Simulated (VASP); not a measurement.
VASP, PAW. Band gap of MgS (rock salt) (no spin-orbit coupling).  

| level | band gap (eV) |
|---|---|
| revTPSS (own cell) | 3.04 |
| r2SCAN+rVV10 (own cell) | 3.44 |

Estimate the band gap from HSE06 (PBE cell), HSEsol (PBE cell), PBEsol (own cell).

| Quantity | Value |
|---|---|
| HSE06 (PBE cell) | 3.74 eV |
| HSEsol (PBE cell) | 3.69 eV |
| PBEsol (own cell) | 2.74 eV |

Only levels that ran to the end are used. Left out are those held back, those with too coarse a band path, GW runs whose mesh misses a band edge, hybrids' fits of cells that aren't cubic and levels without matching references; a question may draw on a part of the rest.

The compound is MgS in the rock salt structure.
